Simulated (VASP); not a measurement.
All values below come from vdW-DF-cx, VASP's PBE PAW potentials (set 64) (plane waves; VASP).

The input files of a VASP run:

**POSCAR**
```
Mg2Si
1
    0.0000000000     3.1731846011     3.1731846011
    3.1731846011     0.0000000000     3.1731846011
    3.1731846011     3.1731846011    -0.0000000000
Mg Si
2 1
Direct
  0.2500000000   0.2500000000   0.2500000000
  0.7500000000   0.7500000000   0.7500000000
  0.0000000000   1.0000000000   1.0000000000
```

**KPOINTS**
```
k-points along high-symmetry lines
15
Line-mode
Reciprocal
  0.000000   0.000000   0.000000 ! GAMMA
  0.500000   0.000000   0.500000 ! X

  0.500000   0.000000   0.500000 ! X
  0.625000   0.250000   0.625000 ! U

  0.375000   0.375000   0.750000 ! K
  0.000000   0.000000   0.000000 ! GAMMA

  0.000000   0.000000   0.000000 ! GAMMA
  0.500000   0.500000   0.500000 ! L

  0.500000   0.500000   0.500000 ! L
  0.500000   0.250000   0.750000 ! W

  0.500000   0.250000   0.750000 ! W
  0.500000   0.000000   0.500000 ! X
```

INCAR:
```
! general
SYSTEM  =Mg2Si
PREC    =Accurate
ENCUT   =520
LREAL   =.FALSE.
LASPH   =.TRUE.
ICHARG  =11

! electronic loop
EDIFF   =1E-7
NELM    =100
ALGO    =Normal

! smearing
ISMEAR  =0
SIGMA   =0.05

! functional
GGA     =CX
LUSE_VDW=.TRUE.
AGGAC   =0.0

! output
LWAVE   =.FALSE.
LCHARG  =.FALSE.
LORBIT  =11
```

POTCAR, in this order: Mg Si (PBE.64 set). Program: vasp_std. Read from the step before: CHGCAR.

The run wrote:

**OUTCAR**
```
 ion  position               nearest neighbor table
   1  0.250  0.250  0.250-   3 2.75   3 2.75   3 2.75   3 2.75   2 3.17   2 3.17   2 3.17   2 3.17
                             2 3.17   2 3.17
   2  0.750  0.750  0.750-   3 2.75   3 2.75   3 2.75   3 2.75   1 3.17   1 3.17   1 3.17   1 3.17
                             1 3.17   1 3.17
   3  0.000  0.000  0.000-   2 2.75   2 2.75   2 2.75   1 2.75   2 2.75   1 2.75   1 2.75   1 2.75
  LATTYP: Found a face centered cubic cell.
 ALAT       =     6.3463692022
 Subroutine PRICEL returns:
 Original cell was already a primitive cell.
 Subroutine GETGRP returns: Found 48 space group operations
The static configuration has the point symmetry O_h .
The dynamic configuration has the point symmetry O_h .
 Subroutine INISYM returns: Found 48 space group operations
   k-points           NKPTS =     90   k-points in BZ     NKDIM =     90   number of bands    NBANDS=      8
   number of dos      NEDOS =    301   number of ions     NIONS =      3
   total plane-waves  NPLWV =  46656
   dimension x,y,z NGX =    36 NGY =   36 NGZ =   36
   dimension x,y,z NGXF=    72 NGYF=   72 NGZF=   72
   ions per type =               2   1
   PREC   = accura    normal or accurate (medium, high low for compatibility)
   ISTART =      0    job   : 0-new  1-cont  2-samecut
   ICHARG =     11    charge: 1-file 2-atom 10-const
   ISPIN  =      1    spin polarized calculation?
   LNONCOLLINEAR =      F non collinear calculations
   LSORBIT =      F    spin-orbit coupling
   INIWAV =      1    electr: 0-lowe 1-rand  2-diag
   ENCUT  =  520.0 eV  38.22 Ry    6.18 a.u.   8.34  8.34  8.34*2*pi/ulx,y,z
   NELM   =    100;   NELMIN=  2; NELMDL= -5     # of ELM steps
   EDIFF  = 0.1E-06   stopping-criterion for ELM
   LREAL  =      F    real-space projection
   NLSPLINE    = F    spline interpolate recip. space projectors
   LMAXMIX     =    2 max onsite mixed and CHGCAR
   VOSKOWN=      0    Vosko Wilk Nusair interpolation
   EDIFFG = 0.1E-05   stopping-criterion for IOM
   NSW    =      0    number of steps for IOM
   NBLOCK =      1;   KBLOCK =      1    inner block; outer block
   IBRION =     -1    ionic relax: 0-MD 1-quasi-New 2-CG
   NFREE  =      0    steps in history (QN), initial steepest desc. (CG)
   ISIF   =      2    stress and relaxation
...
```

File OSZICAR:
```
       N       E                     dE             d eps       ncg     rms          rms(c)
DAV:   1     0.902826754917E+01    0.90283E+01   -0.27790E+03  1440   0.717E+02
DAV:   2    -0.375121547514E+01   -0.12779E+02   -0.12222E+02  2072   0.612E+01
DAV:   3    -0.406503269300E+01   -0.31382E+00   -0.26680E+00  1960   0.976E+00
DAV:   4    -0.406780239576E+01   -0.27697E-02   -0.27681E-02  2216   0.812E-01
DAV:   5    -0.406781233926E+01   -0.99435E-05   -0.99434E-05  2016   0.405E-02
DAV:   6    -0.406781238492E+01   -0.45653E-07   -0.45594E-07  2256   0.264E-03
   1 F= -.40678124E+01 E0= -.40677347E+01  d E =-.155295E-03
```

File OUTCAR:
```
 val. band max:        3.6095616906   @ k =   0.0000   0.0000   0.0000

 cond. band min:       3.7890292122   @ k =   0.5000   0.0000   0.5000



 k-point     1 :       0.0000    0.0000    0.0000
  band No.  band energies     occupation
      1      -5.4789      2.00000
      2       3.6096      1.99368
      3       3.6096      1.99368
      4       3.6096      1.99368
      5       5.5468      0.00000
      6       6.2084      0.00000
      7       6.2084      0.00000
      8       6.2084      0.00000

 k-point     2 :       0.0357    0.0000    0.0357
  band No.  band energies     occupation
      1      -5.4634      2.00000
      2       3.4912      2.00000
      3       3.5566      1.99998
      4       3.5566      1.99998
      5       5.6736      0.00000
      6       6.1599      0.00000
      7       6.2829      0.00000
      8       6.2829      0.00000

 k-point     3 :       0.0714    0.0000    0.0714
  band No.  band energies     occupation
      1      -5.4173      2.00000
      2       3.2017      2.00000
      3       3.4145      2.00000
      4       3.4145      2.00000
      5       5.9786      0.00000
      6       6.0257      0.00000
      7       6.4893      0.00000
      8       6.4893      0.00000

 k-point     4 :       0.1071    0.0000    0.1071
  band No.  band energies     occupation
      1      -5.3409      2.00000
      2       2.8345      2.00000
      3       3.2180      2.00000
      4       3.2180      2.00000
      5       5.8312      0.00000
      6       6.3228      0.00000
      7       6.7913      0.00000
      8       6.7913      0.00000

 k-point     5 :       0.1429    0.0000    0.1429
  band No.  band energies     occupation
      1      -5.2350      2.00000
      2       2.4376      2.00000
      3       2.9976      2.00000
      4       2.9976      2.00000
      5       5.6036      0.00000
      6       6.4870      0.00000
      7       7.1563      0.00000
      8       7.1563      0.00000
...
```

The density is held fixed in this step, so its total energy and stress have no physical meaning.

The compound is Mg2Si in the antifluorite structure. It was relaxed first.
